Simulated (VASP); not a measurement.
Method: PBE GGA, VASP's PBE PAW potentials (set 64) (plane waves; VASP 6.6.1).

VASP ran on this input.

### INCAR
```
EDIFFG=-0.001   # ionic stop
EDIFF=1E-8   # SCF stop (eV)
NELM=100
SYSTEM=CdTe
LMAXMIX=4   # l cut-off of mixed one-centre charges
LREAL=.False.   # projection in real space or not
IBRION=1   # quasi-Newton
LASPH=.True.
ENCUT=400   # plane-wave cut-off (eV)
PREC=Accurate
NSW=30   # most ionic steps
LCHARG=.False.
ALGO=Normal   # blocked Davidson
GGA=PE   # PBE
ISMEAR=0   # Gaussian
SIGMA=0.05
LWAVE=.False.
ISIF=2   # forces and stress, cell fixed
```

KPOINTS:
```
Automatic mesh
0
G
6 6 6
0 0 0
```

### POSCAR
```
CdTe
1.0
  0.0000000000   3.2819204457   3.2819204457
  3.2819204457   0.0000000000   3.2819204457
  3.2819204457   3.2819204457   0.0000000000
Cd Te
1 1
Cart
  6.5638408914   6.5638408914   6.5638408914
  1.6409602228   1.6409602228   1.6409602228
```

POTCAR, in this order: Cd Te (PBE.64 set). Program: vasp_std.

What VASP printed:

**OUTCAR**
```
 ion  position               nearest neighbor table
   1  0.000  0.000  0.000-   2 2.84   2 2.84   2 2.84   2 2.84
   2  0.250  0.250  0.250-   1 2.84   1 2.84   1 2.84   1 2.84
  LATTYP: Found a face centered cubic cell.
 ALAT       =     6.5638408914
 Subroutine PRICEL returns:
 Original cell was already a primitive cell.
 Subroutine GETGRP returns: Found 24 space group operations
The static configuration has the point symmetry T_d .
The dynamic configuration has the point symmetry T_d .
 Subroutine INISYM returns: Found 24 space group operations
 Subroutine IBZKPT returns following result:
 Found     16 irreducible k-points:

 Following reciprocal coordinates:
            Coordinates               Weight
  0.000000  0.000000  0.000000      1.000000
  0.166667  0.000000  0.000000      8.000000
  0.333333  0.000000  0.000000      8.000000
  0.500000  0.000000  0.000000      4.000000
  0.166667  0.166667  0.000000      6.000000
  0.333333  0.166667  0.000000     24.000000
  0.500000  0.166667  0.000000     24.000000
 -0.333333  0.166667  0.000000     24.000000
 -0.166667  0.166667  0.000000     12.000000
  0.333333  0.333333  0.000000      6.000000
  0.500000  0.333333  0.000000     24.000000
 -0.333333  0.333333  0.000000     12.000000
  0.500000  0.500000  0.000000      3.000000
  0.500000  0.333333  0.166667     24.000000
 -0.333333  0.333333  0.166667     24.000000
 -0.333333  0.500000  0.166667     12.000000
   k-points           NKPTS =     16   k-points in BZ     NKDIM =     16   number of bands    NBANDS=     13
   number of dos      NEDOS =    301   number of ions     NIONS =      2
   total plane-waves  NPLWV =  27000
   dimension x,y,z NGX =    30 NGY =   30 NGZ =   30
   dimension x,y,z NGXF=    60 NGYF=   60 NGZF=   60
   ions per type =               1   1
   PREC   = accura    normal or accurate (medium, high low for compatibility)
   ISTART =      0    job   : 0-new  1-cont  2-samecut
...
```

OSZICAR:
```
       N       E                     dE             d eps       ncg     rms          rms(c)
DAV:   1     0.883258711923E+02    0.88326E+02   -0.72139E+03   416   0.964E+02
DAV:   2    -0.147444390146E+01   -0.89800E+02   -0.86613E+02   481   0.252E+02
DAV:   3    -0.499726532271E+01   -0.35228E+01   -0.35158E+01   506   0.530E+01
DAV:   4    -0.503326112227E+01   -0.35996E-01   -0.35993E-01   584   0.455E+00
DAV:   5    -0.503335324905E+01   -0.92127E-04   -0.92127E-04   481   0.221E-01    0.541E+00
DAV:   6    -0.481311771463E+01    0.22024E+00   -0.46112E-01   471   0.870E+00    0.442E+00
DAV:   7    -0.479741766379E+01    0.15700E-01   -0.11901E-01   466   0.251E+00    0.171E+00
DAV:   8    -0.479818047910E+01   -0.76282E-03   -0.10461E-02   441   0.141E+00    0.494E-01
DAV:   9    -0.479851340024E+01   -0.33292E-03   -0.98466E-04   481   0.360E-01    0.111E-01
DAV:  10    -0.479858299472E+01   -0.69594E-04   -0.12827E-04   451   0.117E-01    0.522E-02
DAV:  11    -0.479862699400E+01   -0.43999E-04   -0.86049E-05   434   0.658E-02    0.354E-02
DAV:  12    -0.479862589403E+01    0.11000E-05   -0.33059E-06   507   0.167E-02    0.209E-02
DAV:  13    -0.479862571570E+01    0.17832E-06   -0.56577E-07   451   0.406E-03    0.130E-02
DAV:  14    -0.479862573219E+01   -0.16487E-07   -0.11933E-06   456   0.757E-03    0.597E-03
DAV:  15    -0.479862576994E+01   -0.37749E-07   -0.68459E-08   476   0.250E-03    0.354E-03
DAV:  16    -0.479862591818E+01   -0.14824E-06   -0.19187E-08   414   0.773E-04    0.490E-04
DAV:  17    -0.479862590775E+01    0.10438E-07   -0.23017E-09   243   0.392E-04    0.268E-04
DAV:  18    -0.479862591235E+01   -0.45984E-08   -0.67240E-10   228   0.186E-04
   1 F= -.47986259E+01 E0= -.47986259E+01  d E =-.479863E+01
```

**OUTCAR**
```
------------------------ aborting loop because EDIFF is reached ----------------------------------------
  FORCE on cell =-STRESS in cart. coord.  units (eV):
  Direction    XX          YY          ZZ          XY          YZ          ZX
  --------------------------------------------------------------------------------------
  Total        0.3325290      0.3325290      0.3325290      0.0000000      0.0000000      0.0000000
  in kB        7.5357405      7.5357405      7.5357405      0.0000000      0.0000000      0.0000000
  external PRESSURE =       7.5357405 kB  Pullay stress =       0.0000000 kB
  volume of cell :       70.70
      direct lattice vectors                 reciprocal lattice vectors
     0.000000000  3.281920446  3.281920446    -0.152349823  0.152349823  0.152349823
     3.281920446  0.000000000  3.281920446     0.152349823 -0.152349823  0.152349823
     3.281920446  3.281920446  0.000000000     0.152349823  0.152349823 -0.152349823
  FREE ENERGIE OF THE ION-ELECTRON SYSTEM (eV)
  ---------------------------------------------------
  free  energy   TOTEN  =        -4.7986259123 eV

  energy  without entropy=       -4.7986259123  energy(sigma->0) =       -4.79862591

 reached required accuracy - stopping structural energy minimisation
```
(Selected blocks of OUTCAR.)

The compound is CdTe in the zinc blende structure. This cell is one point of a volume scan, at 0.98 of the reference volume. The start is the result of an earlier pass.
